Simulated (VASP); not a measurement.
Input:

```
MnN
1.0
    2.91037     0.00000     0.00000
   -1.45519     2.52046     0.00000
    0.00000     0.00000     5.17837
Mn N
2 2
Direct
  0.33333   0.66667   0.01056
  0.66667   0.33333   0.51056
  0.33333   0.66667   0.36444
  0.66667   0.33333   0.86444
```
Starting moments (μB, in the order of the record's atoms Mn Mn N N): 1.2 1.2 0.0 0.0.

These are PBEsol GGA, VASP's PBE PAW potentials (set 64) (plane waves; VASP 6.6.1) values and carry that method's errors. Numerical set-up: 520 eV cut-off, Gaussian smearing of 0.050 eV, potentials Mn_pv N.

The moments were started parallel, and other spin orders were not tried in this run.

**Question.** Estimate the cell moment, band gap (along the path) with the smallest direct gap where there is one.

**Answer.** 
```
Property                                                     Result
-------------------------  ----------------------------------------
band gap (along the path)  none (metal, semimetal or under 0.01 eV)
cell moment                                                 2.48 μB
```

Total energies compare only between runs with the same potentials, cut-off and functional.

The structure was generated: MnN was put into the wurtzite type (P6_3mc), which need not be its known phase. It was relaxed first, which changed the volume by -33 %.
